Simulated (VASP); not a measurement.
OSZICAR of a VASP run on BN (zinc blende):

OSZICAR:
```
       N       E                     dE             d eps       ncg     rms          rms(c)
DAV:   1     0.907477171566E+01    0.90748E+01   -0.53430E+03  6160   0.998E+02
DAV:   2    -0.181495751719E+02   -0.27224E+02   -0.26574E+02  8056   0.174E+02
DAV:   3    -0.183414267921E+02   -0.19185E+00   -0.19185E+00  6904   0.183E+01
DAV:   4    -0.183416043244E+02   -0.17753E-03   -0.17753E-03  8280   0.475E-01
DAV:   5    -0.183416043733E+02   -0.48824E-07   -0.48824E-07  6616   0.618E-03    0.683E+00
DAV:   6    -0.174297815321E+02    0.91182E+00   -0.35372E+00  7736   0.139E+01    0.334E+00
DAV:   7    -0.173530470288E+02    0.76735E-01   -0.10188E-01  7856   0.312E+00    0.194E+00
DAV:   8    -0.173379291403E+02    0.15118E-01   -0.42888E-02  7664   0.191E+00    0.199E-01
DAV:   9    -0.173381413115E+02   -0.21217E-03   -0.59565E-04  6536   0.273E-01    0.776E-02
DAV:  10    -0.173382135029E+02   -0.72191E-04   -0.13960E-04  8672   0.121E-01    0.160E-02
DAV:  11    -0.173382179222E+02   -0.44193E-05   -0.60513E-06  6792   0.253E-02    0.716E-03
DAV:  12    -0.173382181404E+02   -0.21820E-06   -0.10290E-06  3304   0.943E-03
   1 F= -.17338218E+02 E0= -.17338218E+02  d E =-.561297E-11
```

Which electronic solver shows in the log?

It is blocked Davidson (ALGO = Normal, or the opening steps of other solvers). The INCAR had ALGO = Normal.

Can the final energy be trusted as converged?

Self-consistency was reached. It stopped with EDIFF = 1E-6, NELM = 100 (PBE GGA, plane waves, VASP's PBE PAW potentials (set 64)).

The compound is BN in the zinc blende structure. The cell is strained from cubic to orthorhombic and was not relaxed, and the atoms are displaced from their ideal sites, so the energy is not that of the equilibrium crystal.
